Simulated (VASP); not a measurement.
# LuAs (I-4m2) in VASP: settings compared, part 2 of 2

VASP 6.6.1. Earlier steps stand in the parts before.

## (3) Single point, PBE (uniaxial_z strain -6.0%)

File INCAR:

```
SYSTEM = LuAs
PREC     = Accurate       ! precision mode
ENCUT    = 520            ! plane-wave cutoff, eV
EDIFF    = 1E-7           ! SCF threshold, eV
ISMEAR   = -1             ! smearing method
SIGMA    = 0.02           ! smearing width, eV
LREAL    = .FALSE.        ! projectors in reciprocal space
LASPH    = .TRUE.         ! aspherical terms in the spheres
NELM     = 100            ! most SCF steps
ALGO     = Normal         ! electronic algorithm
ISIF     = 2              ! what is computed and relaxed
LWAVE    = .FALSE.        ! write WAVECAR
LCHARG   = .FALSE.        ! write CHGCAR
GGA      = PE             ! functional
NBANDS   = 22             ! bands
```

File KPOINTS:

```
Automatic mesh
0
G
  8 8 8
  0 0 0
```

File POSCAR:

```
LuAs
1.0
    0.0000000000      3.1553796754      2.9673190468
    3.1553796754      0.0000000000      2.9673190468
    3.1553796754      3.1553796754      0.0000000000
Lu As
1 1
Direct
    0.0000000000      0.0000000000      0.0000000000
    0.2500000000      0.2500000000      0.2500000000
```

Potentials or basis: VASP PAW PBE potentials, release 64 (Lu, As).

Run with:

```
$ cat potpaw_PBE.64/Lu/POTCAR potpaw_PBE.64/As/POTCAR > POTCAR
$ mpirun -np 1 vasp_std > vasp.out
```

Run time: 40 s. Hardware: 1 thread of Intel Xeon Platinum 8559C (Emerald Rapids), shared host; peak memory 0.24 GiB.

It converged, with:

```yaml
Free_energy: -10.9647 eV
Pressure: 5.0 GPa
Band_gap_on_the_k_mesh: 1.38 eV, direct
```

Stress tensor (GPa, compression positive):
```
5.05 0.00 0.00
0.00 5.05 0.00
0.00 0.00 4.77
```

Levels at points of the mesh, in eV from the valence-band top:
```csv
k point,band 13,band 14,band 15,band 16,band 17,band 18
"(0.00, 0.00, 0.00)",-0.89,-0.89,-0.80,2.65,3.40,3.88
"(0.50, 0.00, 0.00)",-2.42,-0.70,-0.44,3.45,4.02,4.05
"(0.50, 0.50, 0.00)",-2.53,-0.28,-0.28,1.54,3.09,4.78
"(0.50, 0.00, 0.50)",-2.72,-0.09,0.00,1.38,3.10,4.80
```

Caveat: spin-orbit coupling is left out, which moves the levels of the heavy elements.

## (4) Single point, r2SCAN (uniaxial_x strain -5.5%)

File POSCAR:

```
LuAs
1.0
    0.0000000000      3.1553796754      3.1553796754
    2.9818337933      0.0000000000      3.1553796754
    2.9818337933      3.1553796754      0.0000000000
Lu As
1 1
Direct
    0.0000000000      0.0000000000      0.0000000000
    0.2500000000      0.2500000000      0.2500000000
```

File INCAR.step1:

```
SYSTEM = LuAs
PREC = Accurate
ENCUT = 520
ISMEAR = 0
SIGMA = 0.01
LREAL = .False.
LASPH = .True.
NELM = 100
NBANDS = 22
GGA = PE
ALGO = Normal
EDIFF = 1E-4
LWAVE = .True.
LCHARG = .False.
```

File INCAR.step2:

```
SYSTEM = LuAs
PREC = Accurate
ENCUT = 520
EDIFF = 1E-6
ISMEAR = 0
SIGMA = 0.01
LREAL = .False.
LASPH = .True.
NELM = 100
ALGO = Normal
ISIF = 2
LWAVE = .False.
LCHARG = .False.
METAGGA = R2SCAN
LMIXTAU = .True.
NBANDS = 22
ISTART = 1
```

File KPOINTS:

```
Automatic mesh
0
Gamma
  8 8 8
  0 0 0
```

Run with:

```
$ cat potpaw_PBE.64/Lu/POTCAR potpaw_PBE.64/As/POTCAR > POTCAR
$ cp INCAR.step1 INCAR
$ mpirun -np 1 vasp_std > vasp.out
$ cp INCAR.step2 INCAR
$ mpirun -np 1 vasp_std > vasp.out
```

Run time: 2.1 min. Hardware: 1 thread of Intel Xeon Platinum 8559C (Emerald Rapids), shared host; peak memory 0.25 GiB.

The run converged. Its results:

* Free energy: -55.0684 eV
* Pressure: 3.8 GPa
* Band gap on the k mesh: 1.74 eV, direct

Levels at points of the mesh, in eV from the valence-band top:
| k point | band 13 | band 14 | band 15 | band 16 | band 17 | band 18 |
| --- | --- | --- | --- | --- | --- | --- |
| (0.00, 0.00, 0.00) | -0.86 | -0.86 | -0.78 | 3.25 | 3.88 | 4.33 |
| (0.50, 0.00, 0.00) | -2.37 | -0.65 | -0.41 | 3.93 | 4.49 | 4.52 |
| (0.50, 0.50, 0.00) | -2.66 | -0.09 | 0.00 | 1.74 | 3.63 | 5.25 |
| (0.00, 0.50, 0.50) | -2.48 | -0.27 | -0.27 | 1.89 | 3.63 | 5.33 |

Caveat: the PAW data sets were made with another functional, which shifts forces and pressure a little; spin-orbit coupling is left out, which moves the levels of the heavy elements.

## (5) Single point, PBE (uniaxial_x strain -5.5%)

File INCAR:

```
PREC = Accurate
ENCUT = 520
EDIFF = 1E-6
ISMEAR = -1
SIGMA = 0.02
LREAL = F
LASPH = T
NELM = 100
ALGO = Normal
ISIF = 2
LWAVE = F
LCHARG = F
GGA = PE
NBANDS = 22
```

File KPOINTS:

```
Automatic mesh
0
Gamma
  8 8 8
```

POSCAR is that of step 4.

Potentials or basis: VASP PAW PBE potentials, release 64 (Lu, As).

Run with:

```
$ cat potpaw_PBE.64/Lu/POTCAR potpaw_PBE.64/As/POTCAR > POTCAR
$ mpirun -np 1 vasp_std > vasp.out
```

OUTCAR:

```text
PREC = Accurate
   ENCUT = 520
   EDIFF = 1E-6
   ISMEAR = -1
   LREAL = F
   LASPH = T
   NELM = 100
   ISIF = 2
   GGA = PE

 ion  position               nearest neighbor table
   1  0.000  0.000  0.000-   2 2.68   2 2.68   2 2.68   2 2.68
   2  0.250  0.250  0.250-   1 2.68   1 2.68   1 2.68   1 2.68

  LATTYP: Found a body centered tetragonal cell.
 ALAT       =     4.4623807314
 C/A-ratio  =     1.3364318165

  Lattice vectors:

 A1 = (  -2.9818337933,   0.0000000000,  -3.1553796754)
 A2 = (  -2.9818337933,   0.0000000000,   3.1553796754)
 A3 = (   2.9818337933,   3.1553796754,   0.0000000000)

Analysis of symmetry for initial positions (statically):
=====================================================================
 Subroutine PRICEL returns:
 Original cell was already a primitive cell.

 Routine SETGRP: Setting up the symmetry group for a
 body centered tetragonal supercell.

 Subroutine GETGRP returns: Found  8 space group operations
 (whereof  8 operations were pure point group operations)
 out of a pool of 16 trial point group operations.

[... 153 lines left out ...]

 Free energy of the ion-electron system (eV)
  ---------------------------------------------------
  ext. energy  EPLUGINS =         0.00000000
  ---------------------------------------------------
  free energy    TOTEN  =       -10.97313148 eV

  energy without entropy =      -10.97313148  energy(sigma->0) =      -10.97313148

 E-fermi :   1.4946     XC(G=0):  -9.2562

 val. band max:        1.0786996640   @ k =   0.5000   0.5000   0.0000
 cond. band min:       2.4775924484   @ k =   0.5000   0.5000   0.0000
 fundamental gap:      1.3988927844
 Fermi energy:         1.4945912145

 k-point     1 :       0.0000    0.0000    0.0000
  band No.  band energies     occupation
      1     -54.2409      2.00000
      2     -24.9359      2.00000
      3     -24.9127      2.00000
      4     -24.9127      2.00000
      5      -8.6650      2.00000
      6      -2.9519      2.00000
[... 589 lines left out ...]
     21       8.4249      0.00000
     22       9.2832      0.00000

 [... further k-points ...]
[... 5 lines left out ...]
  --------------------------------------------------------------------------------------
  -------------------------------------------------------------------------------------
  Total        1.6757403      1.7532452      1.7532452      0.0000000      0.0000000     -0.0000000
  in kB       45.2168816     47.3082156     47.3082156      0.0000000      0.0000000     -0.0000000
  external PRESSURE =      46.6111043 kB  Pullay stress =       0.0000000 kB

 VOLUME and BASIS-vectors are now :
 -----------------------------------------------------------------------------
  energy-cutoff  :      520.00
  volume of cell :       59.38
      direct lattice vectors                 reciprocal lattice vectors
     0.000000000  3.155379675  3.155379675    -0.167682049  0.158459536  0.158459536
     2.981833793  0.000000000  3.155379675     0.167682049 -0.158459536  0.158459536
     2.981833793  3.155379675  0.000000000     0.167682049  0.158459536 -0.158459536

 POSITION                                       TOTAL-FORCE (eV/Angst)
 -----------------------------------------------------------------------------------
      0.00000      0.00000      0.00000         0.000000      0.000000      0.000000
      1.49092      1.57769      1.57769        -0.000000     -0.000000     -0.000000
 -----------------------------------------------------------------------------------
    total drift:                               -0.000003      0.000004      0.000004

  FREE ENERGIE OF THE ION-ELECTRON SYSTEM (eV)
  ---------------------------------------------------
  free  energy   TOTEN  =       -10.9731314844 eV

  energy  without entropy=      -10.9731314844  energy(sigma->0) =      -10.97313148
```

It took 35 s on 1 thread of Intel Xeon Platinum 8559C (Emerald Rapids), shared host; peak memory 0.24 GiB.

Results:

- Free energy: -10.9731 eV
- Pressure: 4.7 GPa
- Band gap on the k mesh: 1.40 eV, direct

Stress tensor (GPa, compression positive):
```
4.52 0.00 0.00
0.00 4.73 0.00
0.00 0.00 4.73
```

Levels at points of the mesh, in eV from the valence-band top:
```
           k point  band 13  band 14  band 15  band 16  band 17  band 18
(0.00, 0.00, 0.00)    -0.87    -0.87    -0.79     2.65     3.43     3.87
(0.50, 0.00, 0.00)    -2.40    -0.67    -0.43     3.45     4.02     4.05
(0.50, 0.50, 0.00)    -2.70    -0.08     0.00     1.40     3.11     4.80
(0.00, 0.50, 0.50)    -2.52    -0.26    -0.26     1.55     3.09     4.78
```

Caveat: spin-orbit coupling is left out, which moves the levels of the heavy elements. A k mesh can miss the band edges.

## (6) Summary

| level | cell | smearing | gap on the mesh (eV) | pressure (GPa) |
| --- | --- | --- | --- | --- |
| r2SCAN | uniaxial_z strain -6.0% | gaussian 0.01 eV | 1.72 | 4.1 |
| PBE | uniaxial_z strain -6.0% | fermi-dirac 0.02 eV | 1.38 | 5.0 |
| r2SCAN | uniaxial_x strain -5.5% | gaussian 0.01 eV | 1.74 | 3.8 |
| PBE | uniaxial_x strain -5.5% | fermi-dirac 0.02 eV | 1.40 | 4.7 |

Alike in all rows: task single point; potentials or basis VASP PAW PBE potentials, release 64 (Lu, As); no spin polarisation; k mesh 8 × 8 × 8; cutoff (eV) 520.

Caveats: spin-orbit coupling is left out, which moves the levels of the heavy elements; the PAW data sets were made with another functional, which shifts forces and pressure a little (some runs).

Total energies depend on the potentials used, so only differences within one code and one set of settings carry meaning.
